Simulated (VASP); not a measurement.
All values below come from PBEsol GGA with spin-orbit coupling, VASP's PBE PAW potentials (set 64) (plane waves; VASP).

VASP ran on this input.

**POSCAR**
```
PtTe2
10.2881230
  0.1964686261  -0.3402936055   0.0000000000
  0.1964686261   0.3402936055   0.0000000000
  0.0000000000   0.0000000000   0.5000000055
Te Pt
2 1
Cartesian
  0.1964686261   0.1134314287   0.1309648940
  0.1964686261  -0.1134314287   0.3690351115
  0.0000000000   0.0000000000   0.0000000000
```

**KPOINTS**
```
Regular mesh
0
gamma
 9 9 7
0 0 0
```

**INCAR**
```
LWAVE=.FALSE.
EDIFF=1E-6
LMAXMIX=6   ! l cut-off of mixed one-centre charges
SYSTEM=PtTe2
SIGMA=0.05   ! width (eV)
LASPH=.TRUE.   ! aspherical one-centre terms
ISMEAR=0
GGA_COMPAT=.FALSE.
LCHARG=.FALSE.
ENCUT=400
MAGMOM=0 0 0 0 0 0 0 0 0
PREC=Accurate
LSORBIT=.TRUE.
GGA=PS   ! PBEsol
NELM=100   ! most electronic steps
LREAL=.FALSE.   ! projection in real space or not
ALGO=Normal
```

### KPOINTS_OPT
```
k-points along high-symmetry lines
5
Line-mode
Reciprocal
  0.000000   0.000000   0.000000 ! GAMMA
  0.500000   0.000000   0.000000 ! M

  0.500000   0.000000   0.000000 ! M
  0.333333   0.333333   0.000000 ! K

  0.333333   0.333333   0.000000 ! K
  0.000000   0.000000   0.000000 ! GAMMA

  0.000000   0.000000   0.000000 ! GAMMA
  0.000000   0.000000   0.500000 ! A

  0.000000   0.000000   0.500000 ! A
  0.500000   0.000000   0.500000 ! L

  0.500000   0.000000   0.500000 ! L
  0.333333   0.333333   0.500000 ! H

  0.333333   0.333333   0.500000 ! H
  0.000000   0.000000   0.500000 ! A

  0.500000   0.000000   0.500000 ! L
  0.500000   0.000000   0.000000 ! M

  0.333333   0.333333   0.500000 ! H
  0.333333   0.333333   0.000000 ! K
```

POTCAR, in this order: Te Pt (PBE.64 set). Program: vasp_ncl.

Output of the run:

File OUTCAR:
```
 ion  position               nearest neighbor table
   1  0.333  0.667  0.262-   3 2.69   3 2.69   3 2.69   2 3.38   2 3.38   2 3.38   2 3.57   2 3.57
                             2 3.57
   2  0.667  0.333  0.738-   3 2.69   3 2.69   3 2.69   1 3.38   1 3.38   1 3.38   1 3.57   1 3.57
                             1 3.57
   3  0.000  0.000  0.000-   1 2.69   2 2.69   2 2.69   1 2.69   2 2.69   1 2.69
  LATTYP: Found a hexagonal cell.
 ALAT       =     4.0425864521
 C/A-ratio  =     1.2724679157
 Subroutine PRICEL returns:
 Original cell was already a primitive cell.
 Subroutine GETGRP returns: Found 12 space group operations
The static configuration has the point symmetry D_3d.
The dynamic configuration has the point symmetry D_3d.
The overall configuration has the point symmetry D_3d.
 Subroutine INISYM returns: Found 12 space group operations
 Subroutine IBZKPT returns following result:
 Found     69 irreducible k-points:

 Following reciprocal coordinates:
            Coordinates               Weight
  0.000000  0.000000  0.000000      1.000000
  0.111111  0.000000  0.000000      6.000000
  0.222222  0.000000  0.000000      6.000000
  0.333333  0.000000  0.000000      6.000000
  0.444444  0.000000  0.000000      6.000000
  0.111111  0.111111  0.000000      6.000000
  0.222222  0.111111  0.000000     12.000000
  0.333333  0.111111  0.000000     12.000000
  0.444444  0.111111  0.000000      6.000000
  0.222222  0.222222  0.000000      6.000000
  0.333333  0.222222  0.000000     12.000000
  0.333333  0.333333  0.000000      2.000000
  0.000000  0.000000  0.142857      2.000000
  0.111111  0.000000  0.142857      6.000000
  0.000000  0.111111  0.142857      6.000000
  0.222222  0.000000  0.142857      6.000000
  0.000000  0.222222  0.142857      6.000000
  0.333333  0.000000  0.142857      6.000000
  0.000000  0.333333  0.142857      6.000000
  0.444444  0.000000  0.142857      6.000000
  0.000000  0.444444  0.142857      6.000000
  0.111111  0.111111  0.142857     12.000000
  0.222222  0.111111  0.142857     12.000000
 -0.111111  0.333333  0.142857     12.000000
  0.333333  0.111111  0.142857     12.000000
 -0.111111  0.444444  0.142857     12.000000
  0.444444  0.111111  0.142857     12.000000
  0.222222  0.222222  0.142857     12.000000
  0.333333  0.222222  0.142857     12.000000
 -0.222222 -0.444444  0.142857     12.000000
  0.333333  0.333333  0.142857      4.000000
  0.000000  0.000000  0.285714      2.000000
  0.111111  0.000000  0.285714      6.000000
  0.000000  0.111111  0.285714      6.000000
  0.222222  0.000000  0.285714      6.000000
  0.000000  0.222222  0.285714      6.000000
  0.333333  0.000000  0.285714      6.000000
  0.000000  0.333333  0.285714      6.000000
  0.444444  0.000000  0.285714      6.000000
  0.000000  0.444444  0.285714      6.000000
   k-points           NKPTS =     69   k-points in BZ     NKDIM =     69   number of bands    NBANDS=     30
   number of dos      NEDOS =    301   number of ions     NIONS =      3
   total plane-waves  NPLWV =  28224
   dimension x,y,z NGX =    28 NGY =   28 NGZ =   36
   dimension x,y,z NGXF=    56 NGYF=   56 NGZF=   72
   ions per type =               2   1
   PREC   = accura    normal or accurate (medium, high low for compatibility)
   ISTART =      0    job   : 0-new  1-cont  2-samecut
   ICHARG =      2    charge: 1-file 2-atom 10-const
   ISPIN  =      1    spin polarized calculation?
   LNONCOLLINEAR =      T non collinear calculations
   LSORBIT =      T    spin-orbit coupling
   INIWAV =      1    electr: 0-lowe 1-rand  2-diag
   ENCUT  =  400.0 eV  29.40 Ry    5.42 a.u.   6.59  6.59  8.39*2*pi/ulx,y,z
...
```

OSZICAR:
```
       N       E                     dE             d eps       ncg     rms          rms(c)
DAV:   1     0.961447633910E+02    0.96145E+02   -0.79112E+03  4180   0.102E+03
DAV:   2    -0.106758687935E+02   -0.10682E+03   -0.10252E+03  5164   0.204E+02
DAV:   3    -0.161726176664E+02   -0.54967E+01   -0.53729E+01  4996   0.459E+01
DAV:   4    -0.162697441335E+02   -0.97126E-01   -0.96982E-01  4898   0.679E+00
DAV:   5    -0.162715994296E+02   -0.18553E-02   -0.18552E-02  4824   0.937E-01    0.150E+01
DAV:   6    -0.159469347045E+02    0.32466E+00   -0.25559E+00  4290   0.160E+01    0.104E+01
DAV:   7    -0.158207270937E+02    0.12621E+00   -0.57626E-01  4248   0.837E+00    0.476E+00
DAV:   8    -0.157984088239E+02    0.22318E-01   -0.70756E-02  4550   0.179E+00    0.159E+00
DAV:   9    -0.157918571663E+02    0.65517E-02   -0.15687E-02  4424   0.131E+00    0.639E-01
DAV:  10    -0.157918020238E+02    0.55143E-04   -0.21734E-03  4760   0.320E-01    0.227E-01
DAV:  11    -0.157917829374E+02    0.19086E-04   -0.22274E-04  4448   0.106E-01    0.722E-02
DAV:  12    -0.157917842026E+02   -0.12652E-05   -0.58023E-05  4752   0.496E-02    0.369E-02
DAV:  13    -0.157917804706E+02    0.37320E-05   -0.34221E-06  4302   0.126E-02    0.114E-02
DAV:  14    -0.157917808321E+02   -0.36153E-06   -0.59380E-07  2550   0.526E-03
   1 F= -.15791781E+02 E0= -.15790893E+02  d E =-.177598E-02  mag=     0.0000     0.0000     0.0000
       N       E                     dE             ncg
```

OUTCAR:
```
------------------------ aborting loop because EDIFF is reached ----------------------------------------
  FORCE on cell =-STRESS in cart. coord.  units (eV):
  Direction    XX          YY          ZZ          XY          YZ          ZX
  --------------------------------------------------------------------------------------
  Total        0.0347690      0.0347690      0.1060135      0.0000000      0.0000000      0.0000000
  in kB        0.7651514      0.7651512      2.3330087      0.0000000      0.0000000      0.0000000
  external PRESSURE =       1.2877704 kB  Pullay stress =       0.0000000 kB
  volume of cell :       72.80
      direct lattice vectors                 reciprocal lattice vectors
     2.021293391 -3.500982469  0.000000000     0.247366366 -0.142817053  0.000000000
     2.021293391  3.500982469  0.000000000     0.247366366  0.142817053  0.000000000
     0.000000000  0.000000000  5.144061557     0.000000000  0.000000000  0.194398918
  FREE ENERGIE OF THE ION-ELECTRON SYSTEM (eV)
  ---------------------------------------------------
  free  energy   TOTEN  =       -15.7917808321 eV

  energy  without entropy=      -15.7900048529  energy(sigma->0) =      -15.79089284

 Ion:    1  E_soc:     -0.1964902

 Ion:    2  E_soc:     -0.1964902

 Ion:    3  E_soc:     -0.6687205
```
(Selected blocks of OUTCAR.)

The compound is PtTe2 in the 1T layered structure. It was relaxed first.
